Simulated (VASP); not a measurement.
Output of a VASP run:

### OUTCAR
```
 ion  position               nearest neighbor table
   1  0.000  0.000  0.000-   3 2.69   4 2.69   5 2.69   3 2.69   5 2.69   3 2.69   4 2.69   3 2.69
                             4 2.69   5 2.69   5 2.69   4 2.69   2 3.30   2 3.30   2 3.30   2 3.30
   2  0.500  0.500  0.500-   3 1.90   4 1.90   5 1.90   4 1.90   5 1.90   3 1.90   1 3.30   1 3.30
                             1 3.30   1 3.30   1 3.30   1 3.30   1 3.30   1 3.30
   3  0.000  0.500  0.500-   2 1.90   2 1.90   1 2.69   1 2.69   1 2.69   1 2.69
   4  0.500  0.500  0.000-   2 1.90   2 1.90   1 2.69   1 2.69   1 2.69   1 2.69
   5  0.500  0.000  0.500-   2 1.90   2 1.90   1 2.69   1 2.69   1 2.69   1 2.69
  LATTYP: Found a simple cubic cell.
 ALAT       =     3.8059911145
 Subroutine PRICEL returns:
 Original cell was already a primitive cell.
 Subroutine GETGRP returns: Found 48 space group operations
The static configuration has the point symmetry O_h .
The dynamic configuration has the point symmetry O_h .
The overall configuration has the point symmetry O_h .
 Subroutine INISYM returns: Found 48 space group operations
 Subroutine IBZKPT returns following result:
 Found     35 irreducible k-points:

 Following reciprocal coordinates:
            Coordinates               Weight
  0.000000  0.000000  0.000000      1.000000
  0.111111  0.000000  0.000000      6.000000
  0.222222  0.000000  0.000000      6.000000
  0.333333  0.000000  0.000000      6.000000
  0.444444  0.000000  0.000000      6.000000
  0.111111  0.111111  0.000000     12.000000
  0.222222  0.111111  0.000000     24.000000
  0.333333  0.111111  0.000000     24.000000
  0.444444  0.111111  0.000000     24.000000
  0.222222  0.222222  0.000000     12.000000
  0.333333  0.222222  0.000000     24.000000
  0.444444  0.222222  0.000000     24.000000
  0.333333  0.333333  0.000000     12.000000
  0.444444  0.333333  0.000000     24.000000
  0.444444  0.444444  0.000000     12.000000
  0.111111  0.111111  0.111111      8.000000
  0.222222  0.111111  0.111111     24.000000
  0.333333  0.111111  0.111111     24.000000
  0.444444  0.111111  0.111111     24.000000
  0.222222  0.222222  0.111111     24.000000
  0.333333  0.222222  0.111111     48.000000
  0.444444  0.222222  0.111111     48.000000
  0.333333  0.333333  0.111111     24.000000
  0.444444  0.333333  0.111111     48.000000
  0.444444  0.444444  0.111111     24.000000
  0.222222  0.222222  0.222222      8.000000
  0.333333  0.222222  0.222222     24.000000
  0.444444  0.222222  0.222222     24.000000
  0.333333  0.333333  0.222222     24.000000
  0.444444  0.333333  0.222222     48.000000
  0.444444  0.444444  0.222222     24.000000
  0.333333  0.333333  0.333333      8.000000
  0.444444  0.333333  0.333333     24.000000
  0.444444  0.444444  0.333333     24.000000
  0.444444  0.444444  0.444444      8.000000
   k-points           NKPTS =     35   k-points in BZ     NKDIM =     35   number of bands    NBANDS=     25
   number of dos      NEDOS =    601   number of ions     NIONS =      5
   total plane-waves  NPLWV =  21952
   dimension x,y,z NGX =    28 NGY =   28 NGZ =   28
   dimension x,y,z NGXF=    56 NGYF=   56 NGZF=   56
   ions per type =               1   1   3
   PREC   = accura    normal or accurate (medium, high low for compatibility)
   ISTART =      0    job   : 0-new  1-cont  2-samecut
   ICHARG =      2    charge: 1-file 2-atom 10-const
   ISPIN  =      2    spin polarized calculation?
   LNONCOLLINEAR =      F non collinear calculations
   LSORBIT =      F    spin-orbit coupling
   INIWAV =      1    electr: 0-lowe 1-rand  2-diag
   ENCUT  =  520.0 eV  38.22 Ry    6.18 a.u.   7.08  7.08  7.08*2*pi/ulx,y,z
   NELM   =    100;   NELMIN=  2; NELMDL= -5     # of ELM steps
   EDIFF  = 0.1E-06   stopping-criterion for ELM
   LREAL  =      F    real-space projection
   NLSPLINE    = F    spline interpolate recip. space projectors
   LMAXMIX     =    4 max onsite mixed and CHGCAR
   VOSKOWN=      0    Vosko Wilk Nusair interpolation
   EDIFFG = 0.1E-05   stopping-criterion for IOM
   NSW    =      0    number of steps for IOM
   NBLOCK =      1;   KBLOCK =      1    inner block; outer block
...
```

**OSZICAR**
```
       N       E                     dE             d eps       ncg     rms          rms(c)
DAV:   1     0.469816651434E+03    0.46982E+03   -0.20796E+04  3524   0.205E+03
DAV:   2     0.221796280351E+02   -0.44764E+03   -0.43604E+03  3799   0.524E+02
DAV:   3    -0.395016625884E+02   -0.61681E+02   -0.60351E+02  4183   0.199E+02
DAV:   4    -0.425712472266E+02   -0.30696E+01   -0.30374E+01  4206   0.458E+01
DAV:   5    -0.426978244004E+02   -0.12658E+00   -0.12546E+00  4845   0.847E+00    0.297E+01
DAV:   6    -0.517757867415E+02   -0.90780E+01   -0.28467E+02  4765   0.138E+02    0.639E+01
DAV:   7    -0.342632119779E+02    0.17513E+02   -0.53254E+01  4448   0.141E+02    0.759E+00
DAV:   8    -0.345490644360E+02   -0.28585E+00   -0.54476E+00  4273   0.158E+01    0.505E+00
DAV:   9    -0.345471664027E+02    0.18980E-02   -0.46053E-01  5573   0.763E+00    0.249E+00
DAV:  10    -0.345407834803E+02    0.63829E-02   -0.66424E-02  4884   0.286E+00    0.154E+00
DAV:  11    -0.345372903110E+02    0.34932E-02   -0.82022E-03  4921   0.142E+00    0.775E-01
DAV:  12    -0.345379745814E+02   -0.68427E-03   -0.11137E-03  4253   0.398E-01    0.373E-01
DAV:  13    -0.345379701986E+02    0.43828E-05   -0.56769E-04  3974   0.383E-01    0.572E-02
DAV:  14    -0.345379753118E+02   -0.51132E-05   -0.13847E-04  5433   0.105E-01    0.199E-02
DAV:  15    -0.345379891413E+02   -0.13829E-04   -0.16818E-05  4818   0.411E-02    0.134E-02
DAV:  16    -0.345380070304E+02   -0.17889E-04   -0.43550E-06  5046   0.260E-02    0.542E-03
DAV:  17    -0.345380046752E+02    0.23552E-05   -0.84525E-07  3978   0.870E-03    0.263E-03
DAV:  18    -0.345380026081E+02    0.20672E-05   -0.98801E-08  2029   0.343E-03    0.115E-03
DAV:  19    -0.345380024952E+02    0.11292E-06   -0.25546E-08  1914   0.192E-03    0.452E-04
DAV:  20    -0.345380023246E+02    0.17051E-06   -0.10901E-08  1935   0.973E-04    0.314E-04
DAV:  21    -0.345380022047E+02    0.11994E-06   -0.33781E-09  1894   0.621E-04    0.157E-04
DAV:  22    -0.345380021703E+02    0.34389E-07   -0.10934E-09  1860   0.271E-04
   1 F= -.34538002E+02 E0= -.34538002E+02  d E =0.000000E+00  mag=     2.7799
```

OUTCAR:
```
------------------------ aborting loop because EDIFF is reached ----------------------------------------
  FORCE on cell =-STRESS in cart. coord.  units (eV):
  Direction    XX          YY          ZZ          XY          YZ          ZX
  --------------------------------------------------------------------------------------
  Total       -0.1809773     -0.1809773     -0.1809773     -0.0000000      0.0000000     -0.0000000
  in kB       -5.2593410     -5.2593410     -5.2593410     -0.0000000      0.0000000     -0.0000000
  external PRESSURE =      -5.2593410 kB  Pullay stress =       0.0000000 kB
  volume of cell :       55.13
      direct lattice vectors                 reciprocal lattice vectors
     3.805991114  0.000000000  0.000000000     0.262743651  0.000000000  0.000000000
     0.000000000  3.805991114  0.000000000     0.000000000  0.262743651  0.000000000
     0.000000000  0.000000000  3.805991114     0.000000000  0.000000000  0.262743651
  FREE ENERGIE OF THE ION-ELECTRON SYSTEM (eV)
  ---------------------------------------------------
  free  energy   TOTEN  =       -34.5380021703 eV

  energy  without entropy=      -34.5380021703  energy(sigma->0) =      -34.53800217

 total charge

# of ion       s       p       d       tot
------------------------------------------
    1        1.663   0.726   9.984  12.374
    2        0.432   0.710   6.238   7.381
    3        1.575   3.394   0.000   4.969
    4        1.575   3.394   0.000   4.969
    5        1.575   3.394   0.000   4.969
--------------------------------------------------
tot          6.819  11.619  16.222  34.660

 magnetization (x)

# of ion       s       p       d       tot
------------------------------------------
    1        0.002   0.001   0.001   0.004
    2        0.014   0.018   2.457   2.489
    3        0.009   0.057   0.000   0.066
    4        0.009   0.057   0.000   0.066
    5        0.009   0.057   0.000   0.066
--------------------------------------------------
tot          0.043   0.190   2.458   2.690

 Electric field gradients after diagonalization (V/A^2)
 (convention: |V_zz| > |V_xx| > |V_yy|)
----------------------------------------------------------------------
 ion       V_xx      V_yy      V_zz     asymmetry (V_yy - V_xx)/ V_zz
----------------------------------------------------------------------
   1      -0.000     0.000    -0.000      -1.581
   2       0.000    -0.000    -0.000       0.543
   3     -22.173   -22.173    44.347       0.000
   4     -22.173   -22.173    44.347       0.000
   5     -22.173   -22.173    44.347       0.000
```
(Selected blocks of OUTCAR.)

### POSCAR
```
FeBiO3
1
    3.8059911145    -0.0000000000     0.0000000000
    0.0000000000     3.8059911145     0.0000000000
   -0.0000000000     0.0000000000     3.8059911145
Bi Fe O
1 1 3
Direct
  0.0000000000   0.0000000000   0.0000000000
  0.5000000000   0.5000000000   0.5000000000
  0.0000000000   0.5000000000   0.5000000000
  0.5000000000   0.5000000000   0.0000000000
  0.5000000000   0.0000000000   0.5000000000
```

Reconstruct the remaining input files.

One answer among several that fit: the input of the run itself, PBEsol GGA, plane waves, VASP's PBE PAW potentials (set 64).

INCAR:
```
EDIFF = 1E-7   # SCF stop (eV)
NEDOS = 601
LREAL = .FALSE.
ISIF = 2   # forces and stress, cell fixed
GGA = PS
ENCUT = 520
ISPIN = 2   # spin-polarised
LEFG = .TRUE.
ALGO = Normal
LMAXMIX = 4   # l cut-off of mixed one-centre charges
LCHARG = .TRUE.
SYSTEM = FeBiO3
NELM = 100   # most electronic steps
MAGMOM = 0.0 2.6 0.1 0.1 0.1
LORBIT = 11   # lm-projected
LWAVE = .FALSE.
PREC = Accurate
LASPH = .TRUE.
ISMEAR = -5   # tetrahedra, Bloechl
```

File KPOINTS:
```
Automatic mesh
0
Gamma
9 9 9
0 0 0
```

POTCAR, in this order: Bi_d Fe O (PBE.64 set). Program: vasp_std.

The moments were started parallel, and other spin orders were not tried in this run. For a metal the tetrahedron method with Blöchl corrections gives inexact stress and forces.

The structure was generated: FeBiO3 was put into the cubic-perovskite type (Pm-3m), which need not be its known phase. It was relaxed first.
